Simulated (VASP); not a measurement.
Output of a VASP run:

File OSZICAR:
```
...
DAV:   7    -0.492205691739E+02    0.28573E-04   -0.22179E-04  4228   0.482E-01    0.104E-02
DAV:   8    -0.492205742607E+02   -0.50868E-05   -0.66401E-05  3312   0.731E-02
   5 F= -.49220574E+02 E0= -.49219243E+02  d E =-.979491E-02
       N       E                     dE             d eps       ncg     rms          rms(c)
DAV:   1    -0.492076527153E+02    0.12916E-01   -0.99997E+00  3480   0.112E+01    0.237E-01
DAV:   2    -0.492259386386E+02   -0.18286E-01   -0.19336E-01  5052   0.367E+00    0.312E-01
DAV:   3    -0.492252581130E+02    0.68053E-03   -0.97649E-03  3588   0.219E+00    0.183E-01
DAV:   4    -0.492251353900E+02    0.12272E-03   -0.18405E-03  3616   0.728E-01    0.160E-01
DAV:   5    -0.492247884728E+02    0.34692E-03   -0.71631E-04  4280   0.433E-01    0.950E-02
DAV:   6    -0.492247136985E+02    0.74774E-04   -0.98220E-04  4996   0.876E-01    0.615E-02
DAV:   7    -0.492246611461E+02    0.52552E-04   -0.37063E-04  4264   0.633E-01    0.135E-02
DAV:   8    -0.492246696247E+02   -0.84785E-05   -0.11179E-04  4136   0.100E-01    0.158E-02
DAV:   9    -0.492246676058E+02    0.20189E-05   -0.19630E-05  2040   0.772E-02
   6 F= -.49224668E+02 E0= -.49223630E+02  d E =-.138883E-01
       N       E                     dE             d eps       ncg     rms          rms(c)
DAV:   1    -0.492238094760E+02    0.86015E-03   -0.21704E+00  3456   0.524E+00    0.926E-02
DAV:   2    -0.492274731538E+02   -0.36637E-02   -0.38115E-02  5004   0.138E+00    0.113E-01
DAV:   3    -0.492273837941E+02    0.89360E-04   -0.10476E-03  3548   0.564E-01    0.819E-02
DAV:   4    -0.492273440943E+02    0.39700E-04   -0.16444E-04  3544   0.287E-01    0.724E-02
DAV:   5    -0.492272577702E+02    0.86324E-04   -0.16493E-04  4892   0.148E-01    0.322E-02
DAV:   6    -0.492272452153E+02    0.12555E-04   -0.87491E-05  4096   0.192E-01    0.151E-02
DAV:   7    -0.492272452542E+02   -0.38875E-07   -0.37881E-05  2620   0.156E-01
   7 F= -.49227245E+02 E0= -.49226280E+02  d E =-.257765E-02
       N       E                     dE             d eps       ncg     rms          rms(c)
DAV:   1    -0.492216943412E+02    0.55509E-02   -0.42445E+00  3456   0.734E+00    0.134E-01
DAV:   2    -0.492289901937E+02   -0.72959E-02   -0.75988E-02  4996   0.193E+00    0.162E-01
DAV:   3    -0.492287748141E+02    0.21538E-03   -0.19864E-03  3576   0.813E-01    0.114E-01
DAV:   4    -0.492286972557E+02    0.77558E-04   -0.37395E-04  3572   0.431E-01    0.100E-01
DAV:   5    -0.492285274865E+02    0.16977E-03   -0.30659E-04  5432   0.224E-01    0.456E-02
DAV:   6    -0.492285046700E+02    0.22816E-04   -0.20856E-04  5736   0.216E-01    0.181E-02
DAV:   7    -0.492285032226E+02    0.14475E-05   -0.39380E-05  3136   0.187E-01
   8 F= -.49228503E+02 E0= -.49227641E+02  d E =-.383562E-02
       N       E                     dE             d eps       ncg     rms          rms(c)
DAV:   1    -0.492272603192E+02    0.12444E-02   -0.14374E+00  3448   0.426E+00    0.754E-02
DAV:   2    -0.492296659731E+02   -0.24057E-02   -0.24858E-02  4944   0.114E+00    0.883E-02
DAV:   3    -0.492296312944E+02    0.34679E-04   -0.87548E-04  3508   0.591E-01    0.651E-02
DAV:   4    -0.492296092675E+02    0.22027E-04   -0.12866E-04  3560   0.252E-01    0.564E-02
DAV:   5    -0.492295607230E+02    0.48545E-04   -0.18152E-04  4904   0.164E-01    0.242E-02
DAV:   6    -0.492295567571E+02    0.39658E-05   -0.53361E-05  3408   0.268E-01
   9 F= -.49229557E+02 E0= -.49228744E+02  d E =-.105353E-02
```

**OUTCAR**
```
------------------------ aborting loop because EDIFF is reached ----------------------------------------
  FORCE on cell =-STRESS in cart. coord.  units (eV):
  Direction    XX          YY          ZZ          XY          YZ          ZX
  --------------------------------------------------------------------------------------
  Total       -1.8206275     -4.6165936     -1.0949806      0.0000000      0.0000000      0.0944431
  in kB       -7.0913913    -17.9817518     -4.2649779      0.0000000      0.0000000      0.3678584
  external PRESSURE =      -9.7793737 kB  Pullay stress =       0.0000000 kB
  volume of cell :      411.34
      direct lattice vectors                 reciprocal lattice vectors
     6.289948067  0.000000000  0.000000000     0.158983825  0.000000000  0.000000000
     0.000000000  2.567860233  0.000000000     0.000000000  0.389429295  0.000000000
     0.000000000  0.000000000 25.467234747     0.000000000  0.000000000  0.039266140
 POSITION                                       TOTAL-FORCE (eV/Angst)
 -----------------------------------------------------------------------------------
      5.28009      0.64197      8.02367        -0.008242      0.000000      0.013777
      1.04587      1.92590      8.66546         0.002753      0.000000      0.014875
      3.11834      0.64197      9.32694        -0.003696      0.000000      0.022898
      5.19676      1.92590     10.14657        -0.001385      0.000000      0.006247
      1.04615      0.64197     10.87962        -0.015377      0.000000     -0.017328
      3.13534      1.92590     11.61144        -0.003079      0.000000     -0.007906
      5.24010      0.64197     12.35915        -0.003451      0.000000      0.005566
      1.04985      1.92590     13.10808         0.003451     -0.000000     -0.005566
      3.15460      0.64197     13.85580         0.003079      0.000000      0.007906
      5.24380      1.92590     14.58762         0.015377      0.000000      0.017328
      1.09319      0.64197     15.32067         0.001385      0.000000     -0.006247
      3.17161      1.92590     16.14030         0.003696      0.000000     -0.022898
      5.24408      0.64197     16.80177        -0.002753     -0.000000     -0.014875
      1.00986      1.92590     17.44356         0.008242     -0.000000     -0.013777
 -----------------------------------------------------------------------------------
    total drift:                                0.000000     -0.000000      0.000000
  FREE ENERGIE OF THE ION-ELECTRON SYSTEM (eV)
  ---------------------------------------------------
  free  energy   TOTEN  =       -49.2295567571 eV

  energy  without entropy=      -49.2271185497  energy(sigma->0) =      -49.22874402

 reached required accuracy - stopping structural energy minimisation
```
(Selected blocks of OUTCAR.)

File POSCAR:
```
Cu(211) slab
1
    6.2899480672    -0.0000000000     0.0000000000
   -0.0000000000     2.5678602332    -0.0000000000
    0.0000000000     0.0000000000    25.4672347474
Cu
14
Direct
  0.8333330000   0.2500000000   0.3108040000
  0.1666670000   0.7500000000   0.3399110000
  0.5000000000   0.2500000000   0.3690180000
  0.8333330000   0.7500000000   0.3981250000
  0.1666670000   0.2500000000   0.4272320000
  0.5000000000   0.7500000000   0.4563390000
  0.8333330000   0.2500000000   0.4854460000
  0.1666670000   0.7500000000   0.5145540000
  0.5000000000   0.2500000000   0.5436610000
  0.8333330000   0.7500000000   0.5727680000
  0.1666670000   0.2500000000   0.6018750000
  0.5000000000   0.7500000000   0.6309820000
  0.8333330000   0.2500000000   0.6600890000
  0.1666670000   0.7500000000   0.6891960000
```

Question: Reconstruct the remaining input files.

Answer: One answer among several that fit: the input of the run itself, PBE GGA, plane waves, VASP's PBE PAW potentials (set 64).

File KPOINTS:
```
Regular mesh
0
gamma
  5 11 1
```

### INCAR
```
ALGO = Normal
DIPOL = 0.5 0.5 0.5
EDIFF = 1E-5
EDIFFG = -0.03
ENCUT = 400
GGA = PE
IBRION = 2
IDIPOL = 3
ISIF = 2
ISMEAR = 1
LASPH = .TRUE.
LCHARG = .FALSE.
LDIPOL = .TRUE.
LMAXMIX = 4
LREAL = .FALSE.
LWAVE = .TRUE.
NELM = 100
NELMIN = 4
NSW = 50
PREC = Normal
SIGMA = 0.1
SYSTEM = Cu(211) slab
```

POTCAR, in this order: Cu (PBE.64 set). Program: vasp_std.

The cell is a thin slab with vacuum, built from Cu (fcc): (211) face.
